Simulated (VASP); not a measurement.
VASP runs on CrPd (space group Fd-3m) share one base input (PBE GGA, plane waves, VASP's PBE PAW potentials (set 64)) and change the settings named in each case.

**INCAR**
```
! general
SYSTEM  = CrPd
PREC    = Accurate
ENCUT   = 300
LREAL   = .FALSE.   ! projection in real space or not
LASPH   = .TRUE.

! electronic loop
EDIFF   = 1E-6   ! SCF stop (eV)
NELM    = 100
ALGO    = Normal   ! blocked Davidson
LMAXMIX = 4

! smearing
ISMEAR  = -1   ! Fermi-Dirac
SIGMA   = 0.1   ! width (eV)

! functional
GGA     = PE   ! PBE

! spin
ISPIN   = 2   ! spin-polarised
MAGMOM  = 3.0 3.0 0.0 0.0

! ions
ISIF    = 2   ! forces and stress, cell fixed

! output
LWAVE   = .FALSE.
LCHARG  = .FALSE.
LORBIT  = 11   ! lm-projected
```

### POSCAR
```
CrPd
4.1319640
  0.0000000000   0.7071068383   0.7071068383
  0.7071068383   0.0000000000   0.7071068383
  0.7071068383   0.7071068383   0.0000000000
Cr Pd
2 2
Cart
  1.0606602574   1.0606602574   1.0606602574
  0.7071068383   0.7071068383   0.7071068383
  0.0000000000   0.0000000000   0.0000000000
  0.3535534191   0.3535534191   0.3535534191
```

File KPOINTS:
```
K-points
0
gamma
 6 6 6
0 0 0
```

POTCAR, in this order: Cr_pv Pd (PBE.64 set). Program: vasp_std.

```tsv
change	E(σ→0) (eV/atom)	pressure (GPa)	−TS (eV)
base run	-7.0013	21.72	-0.1433
GGA removed, POTCAR Cr_pv Pd (LDA.64 set)	-8.2594	5.08	-0.1464
GGA_COMPAT = .FALSE., ISPIN removed, LNONCOLLINEAR = .TRUE., LSORBIT = .TRUE., MAGMOM = 0.0 0.0 3.0 0.0 0.0 3.0 0.0 0.0 0.0 0.0 0.0 0.0, program vasp_ncl	-7.0260	21.72	[?]
KPOINTS 3×3×3 Γ-centred mesh	-6.9633	22.85	-0.1970
```

Task: Complete the blanks.

Result: 
- GGA_COMPAT = .FALSE., ISPIN removed, LNONCOLLINEAR = .TRUE., LSORBIT = .TRUE., MAGMOM = 0.0 0.0 3.0 0.0 0.0 3.0 0.0 0.0 0.0 0.0 0.0 0.0, program vasp_ncl, −TS (eV): -0.1440

Energies of different potentials or functionals have different zeros.  At 300 eV the pressure can carry a Pulay error.

Left out are runs that ran out of time, are held back, or changed the cell or the kind of run, fixed moments of cells without a moment, rows past the twelfth, gaps on odd meshes, pressures of charged cells and columns that move by less than the noise.

The structure was generated: CrPd was put into an ordered model structure, which need not be its known phase. The cell was not relaxed at this level, its lattice was scaled by up to 2.5 %. The base run starts with parallel Cr moments but ends without a net moment; antiparallel Cr moments were not tried. −TS is per cell of four atoms.
